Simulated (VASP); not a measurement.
# CaMnO3 (Pm-3m) in VASP: single point with PBEsol+U

Aim: the single point of CaMnO3 with PBEsol+U.

All numbers are computed with VASP 6.6.1; they aren't measurements. Logs are shortened: lines on timing, memory, paths and dates and some standing lists are left out, and cuts for length are marked.

## 1. The cell of the first run

Symmetry: Pm-3m, No. 221, cubic system. Conventional cell: a = 3.725 Å, b = 3.725 Å, c = 3.725 Å, α = 90.00°, β = 90.00°, γ = 90.00°. Within 2.5 Å of Mn (site symmetry m-3m) lie 6 O at 1.86 Å. Within 2.5 Å of O (site symmetry 4/mmm) lie 2 Mn at 1.86 Å. Ca (site symmetry m-3m) has 12 O at 2.63 Å and 8 Mn at 3.23 Å within 3.5 Å.

## 2. Single point, PBEsol+U, collinear spin, ferromagnetic start

Input file POSCAR:

```
CaMnO3
1.0
    3.7248758700      0.0000000000      0.0000000000
    0.0000000000      3.7248758700      0.0000000000
    0.0000000000      0.0000000000      3.7248758700
Mn O Ca
1 3 1
Direct
    0.0000000000      0.0000000000      0.0000000000
    0.5000000000      0.0000000000      0.0000000000
    0.0000000000      0.5000000000      0.0000000000
    0.0000000000      0.0000000000      0.5000000000
    0.5000000000      0.5000000000      0.5000000000
```

Input file INCAR.step1:

```
SYSTEM = CaMnO3
PREC     = Accurate       ! precision mode
ENCUT    = 520            ! plane-wave cutoff, eV
EDIFF    = 1E-7           ! SCF threshold, eV
ISMEAR   = 0              ! smearing method
SIGMA    = 0.083          ! smearing width, eV
LREAL    = .False.        ! projectors in reciprocal space
LASPH    = .True.         ! aspherical terms in the spheres
NELM     = 150            ! most SCF steps
ALGO     = Normal         ! electronic algorithm
ISIF     = 2              ! what is computed and relaxed
LWAVE    = .False.        ! write WAVECAR
LCHARG   = .True.         ! write CHGCAR
ISPIN    = 2              ! spin polarisation
MAGMOM   = 3 0 0 0 0      ! initial moments
LMAXMIX  = 4              ! l up to which the mixer works
LDAU     = .True.         ! DFT+U
LDAUTYPE = 2            
LDAUL    = 2 -1 -1        ! shell
LDAUU    = 3.68 0 0       ! U, eV
LDAUJ    = 0 0 0        
LDAUPRINT= 1            
GGA      = PS             ! functional
NBANDS   = 32             ! bands
```

Input file KPOINTS.step1:

```
regular mesh
0
Gamma
  6 6 6
  0 0 0
```

Input file INCAR.step2:

```
SYSTEM = CaMnO3
PREC     = Accurate       ! precision mode
ENCUT    = 520            ! plane-wave cutoff, eV
EDIFF    = 1E-7           ! SCF threshold, eV
ISMEAR   = -5             ! smearing method
SIGMA    = 0.083          ! smearing width, eV
LREAL    = .False.        ! projectors in reciprocal space
LASPH    = .True.         ! aspherical terms in the spheres
NELM     = 150            ! most SCF steps
ALGO     = Normal         ! electronic algorithm
ISIF     = 2              ! what is computed and relaxed
LWAVE    = .False.        ! write WAVECAR
LCHARG   = .False.        ! write CHGCAR
ISPIN    = 2              ! spin polarisation
MAGMOM   = 3 0 0 0 0      ! initial moments
LORBIT   = 11             ! projections on sites
LMAXMIX  = 4              ! l up to which the mixer works
LDAU     = .True.         ! DFT+U
LDAUTYPE = 2            
LDAUL    = 2 -1 -1        ! shell
LDAUU    = 3.68 0 0       ! U, eV
LDAUJ    = 0 0 0        
LDAUPRINT= 1            
GGA      = PS             ! functional
NEDOS    = 2001           ! points of the DOS
ICHARG   = 11             ! starting density
```

Input file KPOINTS.step2:

```
regular mesh
0
Gamma
  9 9 9
  0 0 0
```

Potentials or basis: VASP PAW PBE potentials, release 64 (Mn_pv, O, Ca_sv).

Started as:

```bash
> cat potpaw_PBE.64/Mn_pv/POTCAR potpaw_PBE.64/O/POTCAR potpaw_PBE.64/Ca_sv/POTCAR > POTCAR
> cp INCAR.step1 INCAR
> cp KPOINTS.step1 KPOINTS
> mpirun -np 1 vasp_std > vasp.out
> cp INCAR.step2 INCAR
> cp KPOINTS.step2 KPOINTS
> mpirun -np 1 vasp_std > vasp.out
```

OUTCAR:

```text
SYSTEM = CaMnO3
   PREC = Accurate
   ENCUT = 520
   EDIFF = 1E-7
   ISMEAR = -5
   LREAL = .False.
   LASPH = .True.
   NELM = 150
   ISIF = 2
   ISPIN = 2
   LORBIT = 11
   GGA = PS
   ICHARG = 11

 ion  position               nearest neighbor table
   1  0.000  0.000  0.000-   2 1.86   3 1.86   4 1.86   4 1.86   3 1.86   2 1.86
   2  0.500  0.000  0.000-   1 1.86   1 1.86
   3  0.000  0.500  0.000-   1 1.86   1 1.86
   4  0.000  0.000  0.500-   1 1.86   1 1.86
   5  0.500  0.500  0.500-

  LATTYP: Found a simple cubic cell.
 ALAT       =     3.7248758700

  Lattice vectors:

 A1 = (   3.7248758700,   0.0000000000,   0.0000000000)
 A2 = (   0.0000000000,   3.7248758700,   0.0000000000)
 A3 = (   0.0000000000,   0.0000000000,   3.7248758700)

Analysis of symmetry for initial positions (statically):
=====================================================================
 Subroutine PRICEL returns:
 Original cell was already a primitive cell.

 Routine SETGRP: Setting up the symmetry group for a
 simple cubic supercell.

 Subroutine GETGRP returns: Found 48 space group operations
 (whereof 48 operations were pure point group operations)
 out of a pool of 48 trial point group operations.

The static configuration has the point symmetry O_h .

Analysis of symmetry for dynamics (positions and initial velocities):
=====================================================================
 Subroutine PRICEL returns:
 Original cell was already a primitive cell.

 Routine SETGRP: Setting up the symmetry group for a
 simple cubic supercell.

 Subroutine GETGRP returns: Found 48 space group operations
 (whereof 48 operations were pure point group operations)
 out of a pool of 48 trial point group operations.

The dynamic configuration has the point symmetry O_h .

Analysis of structural, dynamic, and magnetic symmetry:
=====================================================================
 Subroutine PRICEL returns:
 Original cell was already a primitive cell.

 Routine SETGRP: Setting up the symmetry group for a
 simple cubic supercell.

 Subroutine GETGRP returns: Found 48 space group operations
 (whereof 48 operations were pure point group operations)
 out of a pool of 48 trial point group operations.

The overall configuration has the point symmetry O_h .

 Subroutine INISYM returns: Found 48 space group operations
 (whereof 48 operations are pure point group operations),
 and found     1 'primitive' translations

----------------------------------------------------------------------------------------

                                     Primitive cell

  volume of cell :      51.6815

  direct lattice vectors                    reciprocal lattice vectors
     3.724875870  0.000000000  0.000000000     0.268465322  0.000000000  0.000000000
     0.000000000  3.724875870  0.000000000     0.000000000  0.268465322  0.000000000
     0.000000000  0.000000000  3.724875870     0.000000000  0.000000000  0.268465322

  length of vectors
     3.724875870  3.724875870  3.724875870     0.268465322  0.268465322  0.268465322

  position of ions in fractional coordinates (direct lattice)
     0.000000000  0.000000000  0.000000000
     0.500000000  0.000000000  0.000000000
     0.000000000  0.500000000  0.000000000
     0.000000000  0.000000000  0.500000000
     0.500000000  0.500000000  0.500000000

  ion indices of the primitive-cell ions
   primitive index   ion index
                 1           1
                 2           2
                 3           3
                 4           4
                 5           5

[... 73 lines left out ...]
   EDIFF  = 0.1E-06   stopping-criterion for ELM
   LREAL  =      F    real-space projection
   EDIFFG = 0.1E-05   stopping-criterion for IOM
   NSW    =      0    number of steps for IOM
   IBRION =     -1    ionic relax: 0-MD 1-quasi-New 2-CG
   NFREE  =      0    steps in history (QN), initial steepest desc. (CG)
   ISIF   =      2    stress and relaxation
   ISYM   =      2    0-nonsym 1-usesym 2-fastsym
   POTIM  = 0.5000    time-step for ionic-motion
   TEBEG  =    0.0;   TEEND  =   0.0 temperature during run
   PSTRESS=    0.0 pullay stress
   NELECT =      41.0000    total number of electrons
   NUPDOWN=      -1.0000    fix difference up-down
   EMIN   =  10.00;   EMAX   =-10.00  energy-range for DOS
   EFERMI =   0.00;   METHOD = LEGACY
   ISMEAR =    -5;   SIGMA  =   0.08  broadening in eV -4-tet -1-fermi 0-gaus
   EFERMI_NEDOS =   21; number of points for ismear=-14 and -15
   IALGO  =     38    algorithm
   IMIX   =      4    mixing-type and parameters
     AMIX     =   0.40;   BMIX     =  1.00
     AMIX_MAG =   1.60;   BMIX_MAG =  1.00
  volume/ion in A,a.u.               =      10.34        69.75
  Fermi-wavevector in a.u.,A,eV,Ry     =   1.515506  2.863891 31.249293  2.296758
  Thomas-Fermi vector in A             =   2.625021
   LORBIT       =     11    0 simple, 1 ext, 2 COOP (PROOUT), +10 PAW based schemes
 LDA+U is selected, type is set to LDAUTYPE =  2
   angular momentum for each species LDAUL =     2   -1   -1
   U (eV)           for each species LDAUU =   3.7  0.0  0.0
   J (eV)           for each species LDAUJ =   0.0  0.0  0.0
   GGA     = PS    functional components
   LHFCALC =     F    Hartree Fock is set to
   AEXX    =    0.0000 exact exchange contribution
   IVDW    =     0    specifies the selected vdW correction
   LEPSILON=     F    determine dielectric tensor
   LRPA    =     F    only Hartree local field effects (RPA)
 spin polarized calculation
 Fermi weights with tetrahedron method with Bloechl corrections
  energy-cutoff  :      520.00
  volume of cell :       51.68
 maximum number of plane-waves:      1409
 NGX is ok and might be reduce to    28

atom =   1  type =  1  l = 2

 onsite density matrix

spin component  1

  0.9733  0.0000  0.0000  0.0000  0.0000
  0.0000  0.9733 -0.0000  0.0000 -0.0000
  0.0000 -0.0000  0.5042 -0.0000 -0.0000
  0.0000  0.0000 -0.0000  0.9733  0.0000
  0.0000 -0.0000 -0.0000  0.0000  0.5042

spin component  2

  0.1283 -0.0000 -0.0000  0.0000  0.0000
 -0.0000  0.1283  0.0000  0.0000  0.0000
 -0.0000  0.0000  0.3274  0.0000  0.0000
  0.0000  0.0000  0.0000  0.1283 -0.0000
  0.0000  0.0000  0.0000 -0.0000  0.3274

 occupancies and eigenvectors

  o =  0.1283  v =  0.0000  0.0000  0.0000  0.0000  0.0000  0.0000 -0.1243 -0.0000  0.9922  0.0000      0.0000  0.0000  0.0000  0.0000  0.0000  0.0000  0.0000  0.0000  0.0000  0.0000
  o =  0.1283  v =  0.0000  0.0000  0.0000  0.0000  0.0000  0.0000  0.9922  0.0000  0.1243  0.0000      0.0000  0.0000  0.0000  0.0000  0.0000  0.0000  0.0000  0.0000  0.0000  0.0000
  o =  0.1283  v =  0.0000  0.0000  0.0000  0.0000  0.0000  1.0000  0.0000  0.0000  0.0000  0.0000      0.0000  0.0000  0.0000  0.0000  0.0000  0.0000  0.0000  0.0000  0.0000  0.0000
  o =  0.3274  v =  0.0000  0.0000  0.0000  0.0000  0.0000  0.0000 -0.0000 -0.0000 -0.0000  1.0000      0.0000  0.0000  0.0000  0.0000  0.0000  0.0000  0.0000  0.0000  0.0000  0.0000
  o =  0.3274  v =  0.0000  0.0000  0.0000  0.0000  0.0000  0.0000 -0.0000  1.0000  0.0000  0.0000      0.0000  0.0000  0.0000  0.0000  0.0000  0.0000  0.0000  0.0000  0.0000  0.0000
  o =  0.5042  v =  0.0000  0.0000 -1.0000  0.0000 -0.0000  0.0000  0.0000  0.0000  0.0000  0.0000      0.0000  0.0000  0.0000  0.0000  0.0000  0.0000  0.0000  0.0000  0.0000  0.0000
  o =  0.5042  v =  0.0000 -0.0000 -0.0000  0.0000  1.0000  0.0000  0.0000  0.0000  0.0000  0.0000      0.0000  0.0000  0.0000  0.0000  0.0000  0.0000  0.0000  0.0000  0.0000  0.0000
  o =  0.9733  v =  1.0000  0.0000  0.0000  0.0000  0.0000  0.0000  0.0000  0.0000  0.0000  0.0000      0.0000  0.0000  0.0000  0.0000  0.0000  0.0000  0.0000  0.0000  0.0000  0.0000
  o =  0.9733  v =  0.0000  0.1354  0.0000  0.9908 -0.0000  0.0000  0.0000  0.0000  0.0000  0.0000      0.0000  0.0000  0.0000  0.0000  0.0000  0.0000  0.0000  0.0000  0.0000  0.0000
  o =  0.9733  v =  0.0000 -0.9908 -0.0000  0.1354 -0.0000  0.0000  0.0000  0.0000  0.0000  0.0000      0.0000  0.0000  0.0000  0.0000  0.0000  0.0000  0.0000  0.0000  0.0000  0.0000

 number of electron      40.9999998 magnetization       3.1518693

 Free energy of the ion-electron system (eV)
  ---------------------------------------------------
  ext. energy  EPLUGINS =         0.00000000
  ---------------------------------------------------
  free energy    TOTEN  =       -36.23060125 eV

  energy without entropy =      -36.23060125  energy(sigma->0) =      -36.23060125

 E-fermi :   4.6485     XC(G=0): -11.9967

 val. band max:        4.6653242356   @ k =   0.4444   0.4444   0.4444
 cond. band min:       4.2302033371   @ k =   0.0000   0.0000   0.0000
 fundamental gap:     -0.4351208984
 Fermi energy:         4.6485023392

 spin component 1

 k-point     1 :       0.0000    0.0000    0.0000
  band No.  band energies     occupation
      1     -45.5984      1.00000
      2     -45.5984      1.00000
      3     -45.5984      1.00000
      4     -33.8156      1.00000
      5     -14.8837      1.00000
      6     -14.8837      1.00000
[... 1385 lines left out ...]
     25      11.6645      0.00000
     26      11.8966      0.00000

 [... further k-points ...]

------------------------ aborting loop because EDIFF is reached ----------------------------------------

  FORCE on cell =-STRESS in cart. coord.  units (eV):
  Direction    XX          YY          ZZ          XY          YZ          ZX
  --------------------------------------------------------------------------------------
  -------------------------------------------------------------------------------------
  Total       -0.1322251     -0.1322251     -0.1322251      0.0000000      0.0000000      0.0000000
  in kB       -4.0991044     -4.0991044     -4.0991044      0.0000000      0.0000000      0.0000000
  external PRESSURE =      -4.0991044 kB  Pullay stress =       0.0000000 kB

 VOLUME and BASIS-vectors are now :
 -----------------------------------------------------------------------------
  energy-cutoff  :      520.00
  volume of cell :       51.68
      direct lattice vectors                 reciprocal lattice vectors
     3.724875870  0.000000000  0.000000000     0.268465322  0.000000000  0.000000000
     0.000000000  3.724875870  0.000000000     0.000000000  0.268465322  0.000000000
     0.000000000  0.000000000  3.724875870     0.000000000  0.000000000  0.268465322

 POSITION                                       TOTAL-FORCE (eV/Angst)
 -----------------------------------------------------------------------------------
      0.00000      0.00000      0.00000         0.000000      0.000000      0.000000
      1.86244      0.00000      0.00000         0.000000      0.000000      0.000000
      0.00000      1.86244      0.00000         0.000000      0.000000      0.000000
      0.00000      0.00000      1.86244         0.000000      0.000000      0.000000
      1.86244      1.86244      1.86244         0.000000      0.000000      0.000000
 -----------------------------------------------------------------------------------
    total drift:                               -0.000000      0.000000     -0.000000

  FREE ENERGIE OF THE ION-ELECTRON SYSTEM (eV)
  ---------------------------------------------------
  free  energy   TOTEN  =       -36.2306012488 eV

  energy  without entropy=      -36.2306012488  energy(sigma->0) =      -36.23060125

 total charge

# of ion       s       p       d       tot
------------------------------------------
    1        0.369   6.509   4.910  11.788
    2        1.557   3.482   0.000   5.039
    3        1.557   3.482   0.000   5.039
    4        1.557   3.482   0.000   5.039
    5        2.018   5.852   0.229   8.099
--------------------------------------------------
tot          7.059  22.806   5.139  35.004

 magnetization (x)

# of ion       s       p       d       tot
------------------------------------------
    1        0.004   0.008   2.865   2.878
    2       -0.000   0.025   0.000   0.024
    3       -0.000   0.025   0.000   0.024
    4       -0.000   0.025   0.000   0.024
    5        0.002   0.001   0.008   0.010
--------------------------------------------------
tot          0.005   0.084   2.873   2.961
```

Wall time 53 s (1 thread of Intel Xeon 6975P-C (Granite Rapids), shared host); peak memory 0.21 GiB.

What came out:

* Net moment: 3.15 μB per cell
* Site moments: Mn +2.88; O +0.02; Ca +0.01 μB
* Valence electrons inside the program's atomic spheres: Mn 11.79; O 5.04; Ca 8.10

Levels at points of the mesh, in eV from the Fermi level:
Spin up:
| k point | band 19 | band 20 | band 21 | band 22 | band 23 | band 24 | band 25 | band 26 |
| --- | --- | --- | --- | --- | --- | --- | --- | --- |
| (0.00, 0.00, 0.00) | -1.44 | -0.73 | -0.73 | -0.73 | -0.42 | -0.42 | 4.99 | 4.99 |
Spin down:
| k point | band 17 | band 18 | band 19 | band 20 | band 21 | band 22 |
| --- | --- | --- | --- | --- | --- | --- |
| (0.00, 0.00, 0.00) | -0.68 | -0.68 | -0.68 | 1.67 | 1.67 | 1.67 |

Eigenvalues of the final occupation matrices:
| site | spin | trace | eigenvalues |
| --- | --- | --- | --- |
| site 1 d | 1 | 3.93 | 0.50 0.50 0.97 0.97 0.97 |
| site 1 d | 2 | 1.04 | 0.13 0.13 0.13 0.33 0.33 |

Caveat: the PAW data sets were made with another functional, which shifts forces and pressure a little; a cell with one magnetic atom can't hold antiferromagnetic order, which such compounds often take; tetrahedron occupations give inexact forces and stress in metals.
